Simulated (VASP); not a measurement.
Computed with PBE GGA, VASP's PBE PAW potentials (set 64) (plane waves; VASP).

The input files of a VASP run:

### KPOINTS
```
K-points
0
G
  9 9 9
0 0 0
```

### INCAR
```
SYSTEM = CeHg
PREC = Accurate
ENCUT = 400
EDIFF = 1E-6
NELM = 100
ALGO = Normal
LREAL = .FALSE.
LASPH = .TRUE.
ISMEAR = 1
SIGMA = 0.1
GGA = PE
LMAXMIX = 6
ISPIN = 2
LORBIT = 10
LWAVE = .FALSE.
LCHARG = .FALSE.
ISIF = 2
AMIX = 0.6
BMIX = 3.0
IMIX = 4
```

### POSCAR
```
CeHg
3.841520
  1.0000000000   0.0000000000   0.0000000000
  0.0000000000   1.0000000000   0.0000000000
  0.0000000000   0.0000000000   1.0000000000
Ce Hg
1 1
Cart
  0.0000000000   0.0000000000   0.0000000000
  0.5000000000   0.5000000000   0.5000000000
```

POTCAR, in this order: Ce Hg (PBE.64 set). Program: vasp_std. The INCAR's line for the spin-polarised start is left out here.

Output

### OSZICAR
```
       N       E                     dE             d eps       ncg     rms          rms(c)
DAV:   1     0.184520373853E+03    0.18452E+03   -0.90518E+03  2380   0.137E+03
DAV:   2     0.155948480303E+02   -0.16893E+03   -0.16072E+03  3077   0.251E+02
DAV:   3    -0.602499518691E+01   -0.21620E+02   -0.21043E+02  3026   0.108E+02
DAV:   4    -0.699728965762E+01   -0.97229E+00   -0.91223E+00  3754   0.215E+01
DAV:   5    -0.707620308468E+01   -0.78913E-01   -0.76410E-01  3759   0.460E+00    0.669E+00
DAV:   6    -0.732999836044E+01   -0.25380E+00   -0.67382E+00  3672   0.154E+01    0.109E+01
DAV:   7    -0.679479808770E+01    0.53520E+00   -0.27403E+00  3395   0.756E+00    0.382E+00
DAV:   8    -0.670880088060E+01    0.85997E-01   -0.79237E-01  3625   0.487E+00    0.319E+00
DAV:   9    -0.668097903935E+01    0.27822E-01   -0.28738E-01  3405   0.288E+00    0.106E+00
DAV:  10    -0.669433798957E+01   -0.13359E-01   -0.27089E-02  4133   0.102E+00    0.153E+00
DAV:  11    -0.668791620813E+01    0.64218E-02   -0.28593E-02  3482   0.822E-01    0.287E-01
DAV:  12    -0.668792365741E+01   -0.74493E-05   -0.45125E-03  4052   0.416E-01    0.293E-01
DAV:  13    -0.668776648292E+01    0.15717E-03   -0.16427E-03  3523   0.251E-01    0.838E-02
DAV:  14    -0.668812643708E+01   -0.35995E-03   -0.11175E-03  4168   0.183E-01    0.119E-01
DAV:  15    -0.668807442701E+01    0.52010E-04   -0.29258E-05  4068   0.502E-02    0.123E-01
DAV:  16    -0.668808731232E+01   -0.12885E-04   -0.23210E-05  4134   0.336E-02    0.117E-01
DAV:  17    -0.668812563640E+01   -0.38324E-04   -0.10010E-03  4131   0.191E-01    0.774E-02
DAV:  18    -0.668816225243E+01   -0.36616E-04   -0.33513E-04  4295   0.104E-01    0.348E-02
DAV:  19    -0.668818568442E+01   -0.23432E-04   -0.20584E-05  3756   0.472E-02    0.369E-02
DAV:  20    -0.668818489104E+01    0.79338E-06   -0.21030E-05  2792   0.221E-02    0.106E-02
DAV:  21    -0.668818573721E+01   -0.84617E-06   -0.10975E-05  3826   0.226E-02    0.750E-03
DAV:  22    -0.668818708436E+01   -0.13471E-05   -0.93936E-07  2695   0.118E-02    0.946E-03
DAV:  23    -0.668818709342E+01   -0.90627E-08    0.25810E-07  1971   0.794E-03
   1 F= -.66881871E+01 E0= -.66856570E+01  d E =-.759023E-02  mag=     1.3614
```

### OUTCAR
```
------------------------ aborting loop because EDIFF is reached ----------------------------------------
  FORCE on cell =-STRESS in cart. coord.  units (eV):
  Direction    XX          YY          ZZ          XY          YZ          ZX
  --------------------------------------------------------------------------------------
  Total       -0.3467818     -0.3467818     -0.3467818      0.0000000      0.0000000     -0.0000000
  in kB       -9.8007101     -9.8007101     -9.8007101      0.0000000      0.0000000     -0.0000000
  external PRESSURE =      -9.8007101 kB  Pullay stress =       0.0000000 kB
  volume of cell :       56.69
      direct lattice vectors                 reciprocal lattice vectors
     3.841520000  0.000000000  0.000000000     0.260313626  0.000000000  0.000000000
     0.000000000  3.841520000  0.000000000     0.000000000  0.260313626  0.000000000
     0.000000000  0.000000000  3.841520000     0.000000000  0.000000000  0.260313626
 POSITION                                       TOTAL-FORCE (eV/Angst)
 -----------------------------------------------------------------------------------
      0.00000      0.00000      0.00000         0.000000      0.000000      0.000000
      1.92076      1.92076      1.92076         0.000000      0.000000      0.000000
 -----------------------------------------------------------------------------------
    total drift:                                0.000000      0.000000      0.000000
  FREE ENERGIE OF THE ION-ELECTRON SYSTEM (eV)
  ---------------------------------------------------
  free  energy   TOTEN  =        -6.6881870934 eV

  energy  without entropy=       -6.6805968596  energy(sigma->0) =       -6.68565702

 total charge

# of ion       s       p       d       f       tot
--------------------------------------------------
    1        2.040   5.678   0.784   1.068   9.570
    2        0.910   0.415   9.237   0.000  10.562
--------------------------------------------------
tot          2.951   6.092  10.021   1.068  20.132

 magnetization (x)

# of ion       s       p       d       f       tot
--------------------------------------------------
    1        0.002  -0.000   0.220   0.811   1.032
    2       -0.009   0.015   0.014   0.000   0.021
--------------------------------------------------
tot         -0.007   0.015   0.234   0.811   1.053
```
(Selected blocks of OUTCAR.)

The run has a spin-polarised start.

The structure comes from a computed database's CeHg entry (Pm-3m); how it stands against other phases isn't given here. The cell was not relaxed at this level. The run is one of a series of settings (AMIX = 0.6, BMIX = 3.0, IMIX = 4 against the base run), some of them coarse on purpose.
